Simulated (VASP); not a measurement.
An input for Quantum ESPRESSO's pw.x (written as the equivalent of a VASP run, and not itself run):

```
&CONTROL
  calculation = 'scf'
  pseudo_dir = './pseudo'
  outdir = './out'
  tprnfor = .true.
  tstress = .true.
/
&SYSTEM
  ibrav = 0
  nat = 2
  ntyp = 2
  ecutwfc = 86
  occupations = 'smearing'
  smearing = 'gaussian'
  degauss = 0.003675
  input_dft = 'pbe'
/
&ELECTRONS
  conv_thr = 7.3e-09
  electron_maxstep = 100
/
ATOMIC_SPECIES
  Mg 24.305 Mg.upf
  Se 78.971 Se.upf
CELL_PARAMETERS angstrom
     0.0000000    2.7518330    2.7518330
     2.7518330    0.0000000    2.7518330
     2.7518330    2.7518330    0.0000000
ATOMIC_POSITIONS crystal
  Mg  -0.0181697  0.0181697 -0.0181697
  Se   0.5000000  0.5000000  0.5000000
K_POINTS automatic
  8 8 8 0 0 0
```

**Question.** Write the VASP files for the same calculation (PBE).

**Answer.** One answer among several that fit: 
### KPOINTS
```
Automatic mesh
0
Gamma
8 8 8
0 0 0
```

### INCAR
```
# general
SYSTEM  = MgSe
PREC    = Accurate
ENCUT   = 480
LREAL   = .FALSE.   # projection in real space or not
LASPH   = .TRUE.   # aspherical one-centre terms

# electronic loop
EDIFF   = 1E-7   # SCF stop (eV)
NELM    = 100   # most electronic steps
ALGO    = Normal
LMAXMIX = 4   # l cut-off of mixed one-centre charges

# smearing
ISMEAR  = 0   # Gaussian
SIGMA   = 0.05

# functional
GGA     = PE

# ions
ISIF    = 2

# output
LWAVE   = .FALSE.
LCHARG  = .FALSE.
```

### POSCAR
```
MgSe
1
    0.0000000000     2.7518329873     2.7518329873
    2.7518329873     0.0000000000     2.7518329873
    2.7518329873     2.7518329873     0.0000000000
Mg Se
1 1
Direct
 -0.0181697073   0.0181697073  -0.0181697073
  0.5000000000   0.5000000000   0.5000000000
```

POTCAR, in this order: Mg Se (PBE.64 set). Program: vasp_std.

What does not carry over: the potentials are each code's own (VASP's PAW set, PseudoDojo norm-conserving files in pw.x), so ENCUT and ecutwfc are chosen apart and not converted; conv_thr bounds pw.x's estimated SCF error, while EDIFF bounds the energy change between steps.

The compound is MgSe in the rock salt structure. This cell was strained or had an atom moved on purpose.
